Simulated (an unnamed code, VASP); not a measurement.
# Cross-check of GaP (GaP (110), 5 units) between VASP and the unnamed code

One calculation is typed for both programs; each brings its own data sets and cutoff. How far apart do they land? The cell is taken from a series of runs on this material, whose earlier steps may have relaxed, scaled, displaced or heated it; both programs get it as it stands.

Program: the unnamed code. Level of theory: plane waves, with VASP 6.6.1 beside it; single point at PBE. Results are calculated unless marked as measured.

### Step 1. The starting structure

The cell holds 10 atoms: 5 Ga and 5 P. Cell: a = 3.854 Å, b = 5.450 Å, c = 25.707 Å, α = 90.0°, β = 90.0°, γ = 90.0°. It derives from GaP (zincblende GaP). Vacuum lies along c.

### Step 2. VASP: single point, PBE

A single point gives forces, pressure and levels at one fixed geometry, so differences don't come from the geometry; what else differs is listed under the comparison.

Lines of VASP's logs that name or quote its potential files are left out.

INCAR reads:

```
SYSTEM = GaP
PREC = Accurate
ENCUT = 400
EDIFF = 1E-06
NELM = 120
ISMEAR = 0
SIGMA = 0.01
LREAL = .FALSE.
ALGO = Normal
GGA = PE
NBANDS = 55
LORBIT = 11
LWAVE = .FALSE.
LCHARG = .FALSE.
ISIF = 2
LDIPOL = .TRUE.
IDIPOL = 3
DIPOL = 0.5 0.5 0.5
LVHAR = .TRUE.
LASPH = .TRUE.
GGA_COMPAT = .FALSE.
EFERMI = MIDGAP
NELMDL = -8
KPAR = 4
```

POSCAR reads:

```
GaP
1.0
    3.8537319600      0.0000000000      0.0000000000
    0.0000000000      5.4500000000      0.0000000000
    0.0000000000      0.0000000000     25.7074639149
Ga P
5 5
Direct
    0.5000000000      0.5501886976      0.3635895299
    0.0000000000      0.9752252613      0.4210707270
    0.5000000000      0.4808343769      0.4999999994
    0.0000000000      0.9752252613      0.5789292719
    0.5000000000      0.5501886976      0.6364104689
    0.0000000000      0.7619573988      0.3393379472
    0.5000000000      0.2289459024      0.4240515627
    0.0000000000      0.7365311026      0.4999999994
    0.5000000000      0.2289459024      0.5759484361
    0.0000000000      0.7619573988      0.6606620517
```

KPOINTS reads:

```
Automatic mesh
0
Gamma
8 6 1
0 0 0
```

Potentials, in the order of the species: Ga_d and P (PBE family, release 64).

Run with:

```sh
mpirun -np 4 vasp_std
```

Numbers of over 12 decimals in the logs are rounded to 6 here.

What it wrote:

```text
[banner, memory and clock lines left out]
running    4 mpi-ranks, on    1 nodes
 distrk:  each k-point on    1 cores,    4 groups
 distr:  one band on    1 cores,    1 groups

 POSCAR found type information on POSCAR GaP
 POSCAR found :  2 types and      10 ions
 LDA part: xc-table for (Slater+PW92), standard interpolation
 POSCAR, INCAR and KPOINTS ok, starting setup
 FFT: planning ... GRIDC
 FFT: planning ... GRID_SOFT
 FFT: planning ... GRID
 WAVECAR not read
 entering main loop
       N       E                     dE             d eps       ncg     rms          rms(c)
DAV:   1     0.652570681957E+03    0.65257E+03   -0.35534E+04  2424   0.142E+03
DAV:   2     0.432133784398E+02   -0.60936E+03   -0.59196E+03  2682   0.357E+02
DAV:   3    -0.395474491767E+02   -0.82761E+02   -0.80169E+02  2571   0.137E+02
DAV:   4    -0.452843163166E+02   -0.57369E+01   -0.56986E+01  2869   0.361E+01
DAV:   5    -0.454632568156E+02   -0.17894E+00   -0.17864E+00  3212   0.602E+00
DAV:   6    -0.454675136825E+02   -0.42569E-02   -0.42560E-02  3430   0.952E-01
DAV:   7    -0.454676193135E+02   -0.10563E-03   -0.10562E-03  3219   0.137E-01
DAV:   8    -0.454676226697E+02   -0.33562E-05   -0.33562E-05  3438   0.248E-02    0.952E+00
DAV:   9    -0.438296585745E+02    0.16380E+01   -0.32114E+00  3160   0.164E+01    0.582E+00
DAV:  10    -0.436398203247E+02    0.18984E+00   -0.18598E+00  2536   0.645E+00    0.182E+00
DAV:  11    -0.436336629876E+02    0.61573E-02   -0.33258E-01  2930   0.672E+00    0.696E-01
DAV:  12    -0.436347195731E+02   -0.10566E-02   -0.36824E-02  2571   0.283E+00    0.225E-01
DAV:  13    -0.436352432229E+02   -0.52365E-03   -0.82782E-03  2931   0.127E+00    0.126E-01
DAV:  14    -0.436354915225E+02   -0.24830E-03   -0.27955E-03  2537   0.620E-01    0.500E-02
[...]
DAV:  21    -0.436363239421E+02   -0.52958E-04   -0.68980E-06  2054   0.201E-02    0.160E-03
DAV:  22    -0.436363420232E+02   -0.18081E-04   -0.16474E-06  2000   0.641E-03    0.754E-04
DAV:  23    -0.436363529372E+02   -0.10914E-04   -0.11171E-06  1769   0.514E-03    0.540E-04
DAV:  24    -0.436363581377E+02   -0.52005E-05   -0.22499E-07  1769   0.380E-03    0.462E-04
DAV:  25    -0.436363653862E+02   -0.72485E-05   -0.29756E-07  1615   0.360E-03    0.243E-04
DAV:  26    -0.436363684256E+02   -0.30394E-05   -0.93699E-08  1676   0.143E-03    0.153E-04
DAV:  27    -0.436363712672E+02   -0.28416E-05   -0.11229E-07  1630   0.152E-03    0.116E-04
DAV:  28    -0.436363716453E+02   -0.37808E-06   -0.15941E-08  1489   0.947E-04
   1 F= -.43636372E+02 E0= -.43636372E+02  d E =0.000000E+00
```

From OUTCAR (step 2):

```text
ion  position               nearest neighbor table
   1  0.500  0.550  0.364-   6 2.33   6 2.33   7 2.34
   2  0.000  0.975  0.421-   7 2.37   7 2.37   6 2.40   8 2.41
   3  0.500  0.481  0.500-   8 2.38   8 2.38   9 2.39   7 2.39
   4  0.000  0.975  0.579-   9 2.37   9 2.37  10 2.40   8 2.41
   5  0.500  0.550  0.636-  10 2.33  10 2.33   9 2.34
   6  0.000  0.762  0.339-   1 2.33   1 2.33   2 2.40
   7  0.500  0.229  0.424-   1 2.34   2 2.37   2 2.37   3 2.39
   8  0.000  0.737  0.500-   3 2.38   3 2.38   2 2.41   4 2.41
   9  0.500  0.229  0.576-   5 2.34   4 2.37   4 2.37   3 2.39
  10  0.000  0.762  0.661-   5 2.33   5 2.33   4 2.40

  LATTYP: Found a simple orthorhombic cell.
 ALAT       =     3.8537319600
 B/A-ratio  =     1.4142135614
 C/A-ratio  =     6.6707970823

 Subroutine GETGRP returns: Found  4 space group operations
 (whereof  4 operations were pure point group operations)

The static configuration has the point symmetry C_2v.

 Found     20 irreducible k-points:

   k-points           NKPTS =     20   k-points in BZ     NKDIM =     20   number of bands    NBANDS=     55

   dimension x,y,z NGX =    28 NGY =   36 NGZ =  168
   dimension x,y,z NGXF=    56 NGYF=   72 NGZF=  336

   ENCUT  =  400.0 eV  29.40 Ry    5.42 a.u.   6.28  8.89 41.92*2*pi/ulx,y,z

   NELECT =      90.0000    total number of electrons

 k-points in reciprocal lattice and weights: Automatic mesh
   0.00000000  0.00000000  0.00000000       0.021
   0.12500000  0.00000000  0.00000000       0.042
   0.25000000  0.00000000  0.00000000       0.042
   0.37500000  0.00000000  0.00000000       0.042
   0.50000000  0.00000000  0.00000000       0.021
   0.00000000  0.16666667  0.00000000       0.042
   0.12500000  0.16666667  0.00000000       0.083
   0.25000000  0.16666667  0.00000000       0.083
   0.37500000  0.16666667  0.00000000       0.083
[...]
0.37500000  0.50000000  0.00000000       0.042
   0.50000000  0.50000000  0.00000000       0.021

 dipolmoment           0.000000      0.000000      0.000001 electrons x Angstroem

 average (electrostatic) potential at core
       1 -71.7172       2 -71.5200       3 -71.5666       4 -71.5200       5 -71.7172
       6 -89.1747       7 -89.6396       8 -89.5394       9 -89.6396      10 -89.1747

 E-fermi :  -1.0577

 k-point     1 :       0.0000    0.0000    0.0000
  band No.  band energies     occupation
    ...
     41      -2.5325      2.00000
     42      -2.1290      2.00000
     43      -2.0088      2.00000
     44      -1.8861      2.00000
     45      -1.5431      2.00000
     46       0.1462      0.00000
     47       0.2997      0.00000
     48       0.7024      0.00000
     49       0.8501      0.00000
     50       1.2286      0.00000
    ...

 k-point     2 :       0.1250    0.0000    0.0000
  band No.  band energies     occupation
    ...
     41      -3.1588      2.00000
     42      -2.5305      2.00000
     43      -2.4780      2.00000
     44      -2.1055      2.00000
     45      -2.0289      2.00000
     46       0.3836      0.00000
     47       0.9748      0.00000
     48       1.3315      0.00000
     49       1.3372      0.00000
     50       1.5512      0.00000
    ...

 k-point     3 :       0.2500    0.0000    0.0000
  band No.  band energies     occupation
    ...
     41      -3.5031      2.00000
     42      -3.1608      2.00000
     43      -2.9395      2.00000
     44      -2.5041      2.00000
     45      -2.1535      2.00000
     46       0.2584      0.00000
     47       0.6320      0.00000
     48       1.2735      0.00000
     49       1.3869      0.00000
     50       1.3911      0.00000
    ...

  Total       -0.0391424      0.3681609     -0.2722781      0.0000000      0.0000000      0.0000000
  in kB       -0.1161503      1.0924737     -0.8079530      0.0000000      0.0000000      0.0000000
  external PRESSURE =       0.0561235 kB  Pullay stress =       0.0000000 kB

  energy-cutoff  :      400.00
  volume of cell :      539.93
      direct lattice vectors                 reciprocal lattice vectors
     3.853731960  0.000000000  0.000000000     0.259488727  0.000000000  0.000000000
     0.000000000  5.450000000  0.000000000     0.000000000  0.183486239  0.000000000
     0.000000000  0.000000000 25.707463915     0.000000000  0.000000000  0.038899209

 POSITION                                       TOTAL-FORCE (eV/Angst)
 -----------------------------------------------------------------------------------
      1.92687      2.99853      9.34696        -0.000000      0.007537     -0.003536
      0.00000      5.31498     10.82466         0.000000     -0.004371     -0.004499
      1.92687      2.62055     12.85373         0.000000      0.002380      0.000000
      0.00000      5.31498     14.88280         0.000000     -0.004371      0.004499
      1.92687      2.99853     16.36050        -0.000000      0.007537      0.003536
      0.00000      4.15267      8.72352         0.000000     -0.004839      0.003936
      1.92687      1.24776     10.90129         0.000000      0.001005      0.000783
      0.00000      4.01409     12.85373         0.000000     -0.001042      0.000000
      1.92687      1.24776     14.80617         0.000000      0.001005     -0.000783
      0.00000      4.15267     16.98395         0.000000     -0.004839     -0.003936
 -----------------------------------------------------------------------------------
    total drift:                                0.000000      0.002356      0.000095

  FREE ENERGIE OF THE ION-ELECTRON SYSTEM (eV)
  ---------------------------------------------------
  free  energy   TOTEN  =       -43.6363716453 eV

  energy  without entropy=      -43.6363716453  energy(sigma->0) =      -43.63637165

 vacuum level on the upper side and lower side of the slab         3.706         3.706

 total charge
# of ion       s       p       d       tot
------------------------------------------
    1        0.929   0.725   9.990  11.644
    2        0.859   0.809  10.008  11.676
    3        0.862   0.822  10.006  11.690
    4        0.859   0.809  10.008  11.676
    5        0.929   0.725   9.990  11.644
    6        1.071   1.422   0.000   2.493
    7        1.026   1.509   0.000   2.535
    8        1.026   1.497   0.000   2.523
    9        1.026   1.509   0.000   2.535
   10        1.071   1.422   0.000   2.493
--------------------------------------------------
tot          9.660  11.247  50.002  70.910

[... 3 further parts left out ...]
```

The gap is read on the k-mesh alone, so it is an upper bound where the band edges lie off the mesh.

### Step 3. The unnamed code: single point, PBE

The unnamed code runs on its default PAW (the set named soft_2) files.

The same cell, functional and mesh now go to the unnamed code, which takes its cutoff from its data sets.

input.yaml reads:

```yaml
crystal:
  lattice:
    - [3.85373196, 0.0, 0.0]
    - [0.0, 5.45, 0.0]
    - [0.0, 0.0, 25.7074639149]
  atoms:
    - { symbol: Ga, position: [0.5, 0.5501887051, 0.3635895299] }
    - { symbol: P, position: [0.0, 0.7619574065, 0.3393379474] }
    - { symbol: Ga, position: [0.0, -0.0247747361, 0.4210707272] }
    - { symbol: P, position: [0.5, 0.2289459059, 0.4240515642] }
    - { symbol: Ga, position: [0.5, 0.4808343769, 0.4999999997] }
    - { symbol: P, position: [0.0, 0.7365311026, 0.5000000011] }
    - { symbol: Ga, position: [0.0, -0.0247747413, 0.5789292721] }
    - { symbol: P, position: [0.5, 0.228945899, 0.5759484376] }
    - { symbol: Ga, position: [0.5, 0.5501886901, 0.6364104689] }
    - { symbol: P, position: [0.0, 0.7619573912, 0.6606620519] }
kpoints:
  mp_grid: { grid: [8, 6, 1] }
hamiltonian:
  xc: pbe
scf:
  occupations: { method: fixed }
  convergence: { dr2_threshold: 1.0e-09 }
efield:
  axis: 3
  dipole_correction: true
  ramp_position: 0.97
  ramp_width: 0.06
output:
  eigenvalues: true
  write_potential: true
  write_density: true
  volumetric_format: npy
```

Run with:

```sh
dft run input.yaml --threads 16 --pin off --max-ram 32768MiB --backend cpu --events-out ev --progress --plain --runs-dir out
```

What it wrote:

```text
Engine: dft, aarch64-unknown-linux-gnu
Pseudopotentials: kind: paw
Pseudopotential: Ga, paw, valence charge 13, recommended cutoff 420 eV (normal), Ga.paw
Pseudopotential: P, paw, valence charge 5, recommended cutoff 420 eV (normal), P.paw
Functional definition: PBE
  parameter kappa = 0.804
  parameter beta = 0.066725
  exchange = pbe_x(kappa = kappa, mu = beta*pi^2/3)
  correlation = pbe_c(beta = beta)
Crystal: 10 atoms, lattice volume = 539.930 Å³
Basis set: ecut = 420 eV, 10575 PW (Γ)
Bands: 55, of which v1, the nominal top of the filled ones, is band 45 counted from 1 (44 counted from 0)
Symmetry: 2 space group operations
k-points: 20 of 48 (time reversal used)
Non-local potential: Ga, projectors of the file, l = 0: 2, l = 1: 2, l = 2: 3, l = 3: 1
Non-local potential: P, projectors of the file, l = 0: 2, l = 1: 2, l = 2: 2
PAW form: soft (Blöchl's): semilocal exchange-correlation on the pseudo side does not see the compensation charge
PAW one-centre angular grid: Ga, 590 points (default); XC on 64 Gauss nodes
PAW one-centre angular grid: P, 110 points (default); XC on 64 Gauss nodes
Initial density: superposition of atomic densities (neutral atoms: chi_scale 0, normalization atom), corrected by the library's trained network
Initial wavefunctions: pseudopotential atomic-orbital guess
Functional: x = pbe(κ = 0.804, μ = 0.219515), c = pbe(β = 0.066725)
SCF iter   1: F=—  HF=-22695.798584 eV  |F-HF|=—  |Δ(HF+E_count)|=         —  Δρ=1.75e-3  dr2=8.00e-2  ethr=1.77e-3  p=-0.000 e·Å  D=-6.32e-9 V/Å  ΔV_dip=0.00 eV  dr2_dipole=6.77e-14  V_vac-E_F(+/−)=5.18/5.18 eV  ⟨swp⟩=6.2  Hψ=4322  notcnv=0  defer=154
efield: sawtooth ramp at fractional position 0.9700 (set: `efield.ramp_position`, or a place that a band, a saddle search or an elastic batch's reference lends), width 0.0600; the density the first Hamiltonian is built on has a dipole p = -0.000 e·Å; the dipole correction subtracts the counter field D = -6.32e-9 V/Å, which shifts the + side's vacuum level by +0.00 eV against the − side's; the planar-averaged density in the ramp window peaks in size at 4.8e-6 e/Å³
preconditioner: auto → Resta (q_TF=auto, 2.024 Å⁻¹)  ε∞=2.3  [insulator: Δε(μ)=0.937 eV  Ē_g=13.526 eV  n_scr=72 (ndim 8)  ℏωp=15.2 eV  f_vac=0.576  ε∞_Penn≈2.3  vacuum switching on, ρ_ref=1.3e-2 e/Å³]
SCF iter   2: F=—  HF=-22695.788787 eV  |F-HF|=—  |Δ(HF+E_count)|=   9.80e-3  Δρ=1.30e-3  dr2=4.91e-2  ethr=8.89e-5  p=0.000 e·Å  D=3.86e-7 V/Å  ΔV_dip=-0.00 eV  dr2_dipole=3.03e-11  V_vac-E_F(+/−)=5.41/5.41 eV  ⟨swp⟩=4.2  Hψ=2325  notcnv=0  defer=160
density mixer auto → msr1: gapped (density of states about μ 0.08 of a free-electron gas's, 72 screened modes)
SCF iter   3: F=—  HF=-22695.782321 eV  |F-HF|=—  |Δ(HF+E_count)|=   6.47e-3  Δρ=6.14e-4  dr2=2.12e-3  ethr=5.46e-5  p=0.000 e·Å  D=8.44e-7 V/Å  ΔV_dip=-0.00 eV  dr2_dipole=1.87e-10  V_vac-E_F(+/−)=5.28/5.28 eV  ⟨swp⟩=3.2  Hψ=1276  notcnv=0  defer=160
SCF iter   4: F=—  HF=-22695.783210 eV  |F-HF|=—  |Δ(HF+E_count)|=   8.89e-4  Δρ=2.78e-4  dr2=3.11e-4  ethr=2.35e-6  p=0.000 e·Å  D=7.09e-6 V/Å  ΔV_dip=-0.00 eV  dr2_dipole=1.14e-8  V_vac-E_F(+/−)=5.26/5.26 eV  ⟨swp⟩=2.0  Hψ=1968  notcnv=0  defer=160
SCF iter   5: F=—  HF=-22695.783014 eV  |F-HF|=—  |Δ(HF+E_count)|=   1.96e-4  Δρ=8.23e-5  dr2=7.00e-5  ethr=3.45e-7  p=-0.000 e·Å  D=-7.40e-6 V/Å  ΔV_dip=0.00 eV  dr2_dipole=7.11e-9  V_vac-E_F(+/−)=5.25/5.25 eV  ⟨swp⟩=2.0  Hψ=1943  notcnv=0  defer=160
SCF iter   6: F=—  HF=-22695.783021 eV  |F-HF|=—  |Δ(HF+E_count)|=   7.67e-6  Δρ=1.92e-5  dr2=3.70e-6  ethr=7.77e-8  p=0.000 e·Å  D=2.14e-5 V/Å  ΔV_dip=-0.00 eV  dr2_dipole=7.32e-8  V_vac-E_F(+/−)=5.26/5.26 eV  ⟨swp⟩=3.0  Hψ=2075  notcnv=0  defer=159
SCF iter   7: F=—  HF=-22695.782911 eV  |F-HF|=—  |Δ(HF+E_count)|=   1.10e-4  Δρ=7.85e-6  dr2=1.34e-6  ethr=4.11e-9  p=-0.000 e·Å  D=-5.93e-5 V/Å  ΔV_dip=0.00 eV  dr2_dipole=5.52e-7  V_vac-E_F(+/−)=5.26/5.26 eV  ⟨swp⟩=2.0  Hψ=2000  notcnv=0  defer=157
SCF iter   8: F=—  HF=-22695.782911 eV  |F-HF|=—  |Δ(HF+E_count)|=   2.86e-7  Δρ=5.02e-6  dr2=1.58e-6  ethr=1.48e-9  p=0.000 e·Å  D=7.17e-5 V/Å  ΔV_dip=-0.00 eV  dr2_dipole=8.14e-7  V_vac-E_F(+/−)=5.26/5.26 eV  ⟨swp⟩=2.5  Hψ=2001  notcnv=0  defer=157
SCF iter   9: F=—  HF=-22695.782911 eV  |F-HF|=—  |Δ(HF+E_count)|=   1.32e-7  Δρ=2.61e-6  dr2=2.09e-7  ethr=1.48e-9  p=0.000 e·Å  D=2.52e-5 V/Å  ΔV_dip=-0.00 eV  dr2_dipole=1.00e-7  V_vac-E_F(+/−)=5.26/5.26 eV  ⟨swp⟩=1.9  Hψ=1107  notcnv=0  defer=157
SCF iter  10: F=—  HF=-22695.782911 eV  |F-HF|=—  |Δ(HF+E_count)|=   5.84e-9  Δρ=8.53e-7  dr2=1.67e-8  ethr=2.32e-10  p=0.000 e·Å  D=7.01e-6 V/Å  ΔV_dip=-0.00 eV  dr2_dipole=7.26e-9  V_vac-E_F(+/−)=5.26/5.26 eV  ⟨swp⟩=2.1  Hψ=1910  notcnv=0  defer=157
SCF iter  11: F=—  HF=-22695.782911 eV  |F-HF|=—  |Δ(HF+E_count)|=   2.52e-9  Δρ=2.75e-7  dr2=1.16e-9  ethr=1.86e-11  p=0.000 e·Å  D=1.23e-6 V/Å  ΔV_dip=-0.00 eV  dr2_dipole=2.23e-10  V_vac-E_F(+/−)=5.26/5.26 eV  ⟨swp⟩=2.2  Hψ=1363  notcnv=0  defer=157
SCF iter  12: F=-22695.782911 eV  HF=-22695.782911 eV  |F-HF|=5.82e-11  |Δ(HF+E_count)|=  4.95e-10  Δρ=7.13e-8  dr2=4.51e-11  ethr=1.11e-12  p=0.000 e·Å  D=7.18e-8 V/Å  ΔV_dip=-0.00 eV  dr2_dipole=1.31e-12  V_vac-E_F(+/−)=5.26/5.26 eV  ⟨swp⟩=16.1  Hψ=5914  notcnv=0
SCF 1 converged in 12 iterations: F = -22695.782911 eV  dr2 = 4.51e-11
  greatest PAW one-centre occupation: 0.995 electrons in one spin orbital (limit 2), on the Ga atom at site 0 (counted from 0), in its partial waves of l = 2
WARN: The output density's exchange-correlation potential varies sharply where the density is thin. Do not read a vacuum level from v_tot or v_xc, or from such a field of the output density. On a cell that repeats whose density bears no net charge and no dipole along the vacuum's axis use v_es (v_loc + v_h of the components); under efield.dipole_correction with no amplitude use v_es + v_field, which holds any externa [...]
SCF converged after 12 iterations
Free energy (F): -22695.782911 eV
Harris-Foulkes:  -22695.782911 eV  (|F-HF|=5.82e-11)
Internal energy: -22695.782911 eV  (E = F + TS)
E sigma→0 (E₀):  -22695.782911 eV
Fermi energy:    -0.635770 eV
Dipole field:    D = -0.000001 V/Å  (p = -0.000003 e·Å, saw-weighted, corrected)
Work function:   Φ+ = 5.2569 eV   Φ− = 5.2568 eV
Levels:          The Fermi level and band energies are counted from a zero that moves with the ramp; work functions are not
--- Per-component energies (eV) ---
  E_band       = -974.460283
  E_kinetic    = 922.949582
  E_local      = -71998.556175  (includes V_loc(G=0)·N_el)
  E_nonlocal   = 2292.440451
  E_hartree    = 35244.504712
  E_xc         = -649.580063
  E_vxc        = -588.975833  (∫ρ·V_xc dr)
  E_paw        = -12789.573097  (= ΣΔE_a)
  E_vpaw       = -2091.328080  (= ΣTr[D̂ρ^β])
  E_aug_tail   = -0.000521  (compensation charges beyond the density's cutoff)
  E_efield     = 0.000000  (sawtooth field / dipole correction)
  E_vefield    = 0.000000  (∫n·V_field dr)
  E_ewald      = 24282.032199
  E_smearing   = -0.000000  (= −TS)
  E_closure    = 0.000000  (closes the sum)
  Σ components = -22695.782911   (vs F -22695.782911, Δ=0.00e0)
--- Band table (eV; the first three rows and the last of 20) ---
  k-point 0: bands = [... 41 lower, -1.2160, -1.0969, -0.9804, -0.6358, 1.0551, 1.2034, 1.6036, 1.7606, ... 6 higher]
  k-point 1: bands = [... 41 lower, -1.3472, -1.0923, -1.0801, -0.8847, 1.1003, 1.5016, 1.6075, 1.8390, ... 6 higher]
  k-point 2: bands = [... 41 lower, -1.4377, -1.3972, -1.3871, -1.1347, 0.9676, 1.3318, 1.7501, 1.7794, ... 6 higher]
  k-point 19: bands = [... 41 lower, -2.4253, -2.0901, -1.4048, -1.3025, 0.6132, 1.7278, 1.9489, 2.5858, ... 6 higher]
```

The job ended after 6.1 s (16 threads of Arm Neoverse V2, shared host; peak memory 2.5 GiB).

In the SCF lines HF is the Harris–Foulkes energy and dr2 the Hartree energy of the density residual, in eV; the loop may stop once dr2 is under the threshold and the program's other checks hold. Hψ counts applications of the Hamiltonian.

### Step 4. Side by side

Known differences besides the potentials themselves: fixed occupations in the unnamed code, narrow Gaussian smearing in VASP; the cutoff is 420 eV in the unnamed code and 400 eV in VASP. Total energies have different zeros and are not compared.

The two programs side by side:

```
              quantity  unnamed  VASP  difference
gap on the k mesh (eV)   0.972  0.971      +0.001
```

A gap on the mesh is an upper bound, since the band edges may lie between its points.

(Part 1 of 2 ends here.)

[Lines on the potential files, build, host, timing and source positions are cut from VASP's logs without a mark.]

[Logs are printed without paths, hosts, clocks, repeated set-up lines and the standing remarks that a program may print on its own settings, such as how far it seeks lower states.]

[Hosts, paths, dates, database ids (printed as entryN), source tags and the programs' standing remarks are cut or masked in the printed files.]
